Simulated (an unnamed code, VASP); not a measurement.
# GeF (F-GeGe-F chair, 1 layer) in two plane-wave programs, part 2 of 2

Wanted: the spread between two codes on one cell, functional and k mesh. Of the first pair: The structure shown is the start of the unnamed-code relaxation below; VASP solves that cell, so the two are compared at the walk's first step.

VASP 6.6.1 and the unnamed code.

So far: Starting point; the unnamed code: relaxation, PBE; VASP: single point, PBE, start cell, pair 1.

**3. VASP: single point, PBE, start cell, pair 1 (continued)**

Level of this step: PBE; plane waves and PAW (F, Ge_d) (VASP).

Numbers of over 12 decimals in the logs are rounded to 6 here.

OUTCAR, selected parts (step 3):

```text
ion  position               nearest neighbor table
   1  0.667  0.333  0.418-   3 1.77
   2  0.333  0.667  0.582-   4 1.77
   3  0.667  0.333  0.485-   1 1.77   4 2.42   4 2.42   4 2.42
   4  0.333  0.667  0.515-   2 1.77   3 2.42   3 2.42   3 2.42

  LATTYP: Found a hexagonal cell.
 ALAT       =     3.9600000000
 C/A-ratio  =     6.6515151515

 Subroutine GETGRP returns: Found 12 space group operations
 (whereof 12 operations were pure point group operations)

The static configuration has the point symmetry D_3d.

 Found     19 irreducible k-points:

   k-points           NKPTS =     19   k-points in BZ     NKDIM =     19   number of bands    NBANDS=     27

   dimension x,y,z NGX =    30 NGY =   30 NGZ =  196
   dimension x,y,z NGXF=    60 NGYF=   60 NGZF=  392

   ENCUT  =  520.0 eV  38.22 Ry    6.18 a.u.   7.36  7.36 48.97*2*pi/ulx,y,z

   NELECT =      42.0000    total number of electrons

 k-points in reciprocal lattice and weights: Automatic mesh
   0.00000000  0.00000000  0.00000000       0.007
   0.08333333 -0.00000000  0.00000000       0.042
   0.16666667 -0.00000000  0.00000000       0.042
   0.25000000  0.00000000  0.00000000       0.042
   0.33333333  0.00000000  0.00000000       0.042
   0.41666667 -0.00000000  0.00000000       0.042
   0.50000000  0.00000000  0.00000000       0.021
   0.08333333  0.08333333  0.00000000       0.042
   0.16666667  0.08333333  0.00000000       0.083
[...]
0.33333333  0.25000000  0.00000000       0.083
   0.33333333  0.33333333  0.00000000       0.014

 dipolmoment           0.000000      0.000000     -0.000000 electrons x Angstroem

 average (electrostatic) potential at core
       1 -84.7525       2 -84.7525       3 -84.3914       4 -84.3914

 E-fermi :  -4.5751

 k-point     1 :       0.0000    0.0000    0.0000
  band No.  band energies     occupation
    ...
     17      -9.3765      2.00000
     18      -9.2076      2.00000
     19      -9.2076      2.00000
     20      -4.9644      1.99917
     21      -4.9644      1.99917
     22      -4.1971      0.00104
     23      -3.6726      0.00000
     24      -0.8692      0.00000
     25      -0.8692      0.00000
     26       0.5269      0.00000
    ...

 k-point     2 :       0.0833   -0.0000    0.0000
  band No.  band energies     occupation
    ...
     17      -9.3933      2.00000
     18      -9.2139      2.00000
     19      -9.2096      2.00000
     20      -5.8452      2.00000
     21      -5.1201      1.99996
     22      -4.0943      0.00013
     23      -2.9070      0.00000
     24      -0.9008      0.00000
     25      -0.5608      0.00000
     26       0.6639      0.00000
    ...

 k-point     3 :       0.1667   -0.0000    0.0000
  band No.  band energies     occupation
    ...
     17      -9.4384      2.00000
     18      -9.2308      2.00000
     19      -9.2164      2.00000
     20      -7.0085      2.00000
     21      -5.4687      2.00000
     22      -3.8561      0.00000
     23      -2.4598      0.00000
     24      -0.3227      0.00000
     25       0.2280      0.00000
     26       0.9944      0.00000
    ...

  Total        3.1614133      3.1614140     -1.1138023      0.0000000     -0.0000000     -0.0000000
  in kB       14.1597318     14.1597351     -4.9886365      0.0000000     -0.0000000     -0.0000000
  external PRESSURE =       7.7769435 kB  Pullay stress =       0.0000000 kB

  energy-cutoff  :      520.00
  volume of cell :      357.71
      direct lattice vectors                 reciprocal lattice vectors
     3.960000000  0.000000000  0.000000000     0.252525253  0.145795505  0.000000000
    -1.980000000  3.429461000  0.000000000     0.000000000  0.291591011  0.000000000
     0.000000000  0.000000000 26.340000000     0.000000000  0.000000000  0.037965072

 POSITION                                       TOTAL-FORCE (eV/Angst)
 -----------------------------------------------------------------------------------
      1.98000      1.14315     11.00000         0.000000      0.000000      0.158966
     -0.00000      2.28631     15.34000        -0.000000     -0.000000     -0.158966
      1.98000      1.14315     12.77000         0.000000     -0.000000      0.400076
     -0.00000      2.28631     13.57000         0.000000      0.000000     -0.400076
 -----------------------------------------------------------------------------------
    total drift:                                0.000000      0.000000      0.000000

  FREE ENERGIE OF THE ION-ELECTRON SYSTEM (eV)
  ---------------------------------------------------
  free  energy   TOTEN  =       -17.7930946376 eV

  energy  without entropy=      -17.7930824194  energy(sigma->0) =      -17.79308853

 vacuum level on the upper side and lower side of the slab         1.884         1.884

 total charge
# of ion       s       p       d       tot
------------------------------------------
    1        1.748   4.306   0.000   6.054
    2        1.748   4.306   0.000   6.054
    3        1.111   1.248  10.119  12.479
    4        1.111   1.248  10.119  12.479
--------------------------------------------------
tot          5.718  11.109  20.239  37.066

[... 3 further parts left out ...]
```

**4. Side by side**

Known differences besides the potentials themselves: the cutoff is 420 eV in the unnamed code and 520 eV in VASP. Total energies have different zeros and are not compared.

Forces (eV/Å; atoms numbered as in POSCAR):

```
atom       unnamed x, y, z          VASP x, y, z
  F1   0.000, 0.000, 0.252   0.000, 0.000, 0.159
  F2  0.000, 0.000, -0.252  0.000, 0.000, -0.159
 Ge3   0.000, 0.000, 0.301   0.000, 0.000, 0.400
 Ge4  0.000, 0.000, -0.302  0.000, 0.000, -0.400
```

The forces differ by 55 meV/Å r.m.s., which is 31.5 % of the r.m.s. force of 0.176 eV/Å (both taken over all components). Where the cell holds vacuum, a pressure given here is an average over it and none of the material.

**5. The unnamed code: relaxation, PBE**

This run makes the geometry at which the two programs are then compared.

The structure compared here is the end of the unnamed-code relaxation.

This is the run of step 2 again, met here at its other cell.

**6. VASP: single point, PBE, cell relaxed in part, pair 2**

The same cell, functional, mesh and smearing now go to VASP, with its own data sets.

INCAR

```
SYSTEM = GeF
PREC = Accurate
ENCUT = 600
EDIFF = 1E-06
NELM = 120
ISMEAR = -1
SIGMA = 0.05
LREAL = .FALSE.
ALGO = Normal
GGA = PE
NBANDS = 27
LORBIT = 11
LWAVE = .FALSE.
LCHARG = .FALSE.
ISIF = 2
LDIPOL = .TRUE.
IDIPOL = 3
DIPOL = 0.5 0.5 0.5
LVHAR = .TRUE.
LASPH = .TRUE.
GGA_COMPAT = .FALSE.
NELMDL = -8
```

POSCAR

```
GeF
1.0
    4.2808232716      0.0000000000      0.0000000000
   -2.1404116358      3.7073017023      0.0000000000
    0.0000000000      0.0000000000     26.3400000000
F Ge
2 2
Direct
    0.6666666667      0.3333333333      0.4216622164
    0.3333333333      0.6666666667      0.5783377913
    0.6666666667      0.3333333333      0.4889131081
    0.3333333333      0.6666666667      0.5110868842
```

KPOINTS

```
Automatic mesh
0
Gamma
12 12 1
0 0 0
```

Potentials, in the order of the species: F and Ge_d (PBE family, release 64).

Run with:

```bash
mpirun -np 1 vasp_std
```

The log of the run:

```text
[... set-up lines as in an earlier step ...]
 entering main loop
       N       E                     dE             d eps       ncg     rms          rms(c)
DAV:   1     0.394024332598E+03    0.39402E+03   -0.20944E+04  1203   0.178E+03
DAV:   2     0.552905453258E+02   -0.33873E+03   -0.32969E+03  1355   0.382E+02
DAV:   3    -0.167766837204E+02   -0.72067E+02   -0.71614E+02  1305   0.180E+02
DAV:   4    -0.197122453940E+02   -0.29356E+01   -0.29267E+01  1259   0.462E+01
[...]
DAV:  24    -0.180943814888E+02   -0.36068E-05   -0.86339E-08   831   0.195E-03    0.329E-04
DAV:  25    -0.180943837579E+02   -0.22691E-05   -0.43871E-08   831   0.137E-03    0.165E-04
DAV:  26    -0.180943839957E+02   -0.23787E-06   -0.64547E-09   660   0.787E-04
   1 F= -.18094384E+02 E0= -.18093464E+02  d E =-.184080E-02
```

Parts of OUTCAR (step 6):

```text
  Total       -0.0412518     -0.0412518      0.1902664     -0.0000000     -0.0000000      0.0000000
  in kB       -0.1581075     -0.1581075      0.7292420     -0.0000000     -0.0000000      0.0000000
  external PRESSURE =       0.1376757 kB  Pullay stress =       0.0000000 kB

 POSITION                                       TOTAL-FORCE (eV/Angst)
 -----------------------------------------------------------------------------------
      2.14041      1.23577     11.10658         0.000000      0.000000     -0.086632
     -0.00000      2.47153     15.23342         0.000000     -0.000000      0.086632
      2.14041      1.23577     12.87797        -0.000000      0.000000      0.081979
     -0.00000      2.47153     13.46203         0.000000      0.000000     -0.081979
 -----------------------------------------------------------------------------------
    total drift:                                0.000000      0.000000     -0.000179

  FREE ENERGIE OF THE ION-ELECTRON SYSTEM (eV)
  ---------------------------------------------------
  free  energy   TOTEN  =       -18.0943839957 eV

  energy  without entropy=      -18.0925431992  energy(sigma->0) =      -18.09346360

[... 1 part as in an earlier step ...]

[... 2 further parts left out ...]
[key lines of the parts left out:]
E-fermi :  -5.4259
```

**7. Differences**

What differs besides the data sets and the points named for the pairs above, as far as they apply: the cutoff is 420 eV in the unnamed code and 600 eV in VASP; the unnamed code's pressure holds a Pulay correction, VASP's none. Total energies have different zeros and are not compared.

Both answers:

```
                                   quantity  unnamed  VASP  difference
                             pressure (GPa)    0.02  0.01        0.00
 work function, lower of the two faces (eV)    7.03  7.06       -0.04
work function, higher of the two faces (eV)    7.03  7.06       -0.04
```

Forces (eV/Å; atoms numbered as in POSCAR):

```
atom       unnamed x, y, z          VASP x, y, z
  F1  0.000, 0.000, -0.001  0.000, 0.000, -0.087
  F2   0.000, 0.000, 0.001   0.000, 0.000, 0.087
 Ge3  0.000, 0.000, -0.007   0.000, 0.000, 0.082
 Ge4   0.000, 0.000, 0.007  0.000, 0.000, -0.082
```

The forces differ by 51 meV/Å r.m.s., where the r.m.s. force is 0.003 eV/Å in the unnamed code and 0.049 eV/Å in VASP: the atoms lie near their places of rest in the unnamed code, so a percentage would say little (all taken over all components). Where the cell holds vacuum, a pressure given here is an average over it and none of the material.

**8. Results**

```yaml
r_m_s_force_difference_single_point_pbe_start_cell_pair_1: 55 meV/Å
r_m_s_force_difference_single_point_pbe_cell_relaxed_in_part_pair_2: 51 meV/Å
```

**Reading.** The r.m.s. force difference is 55 meV/Å (single point, PBE, start cell, pair 1), beyond the 12 meV/Å picked in this series as the mark of a large difference. What causes the difference of the single point, PBE, start cell, pair 1 pair stays open here. What causes the difference of the single point, PBE, cell relaxed in part, pair 2 pair stays open here. Such differences can come from data sets, numerical settings and the points named under the comparisons, not from the functional's error against experiment.

[Lines on the potential files, build, host, timing and source positions are cut from VASP's logs without a mark.]

[Logs are printed without paths, hosts, clocks, repeated set-up lines and the standing remarks that a program may print on its own settings, such as how far it seeks lower states.]

[Hosts, paths, dates, database ids (printed as entryN), source tags and the programs' standing remarks are cut or masked in the printed files.]

[VASP runs that did not converge can be left out without a line of their own.]
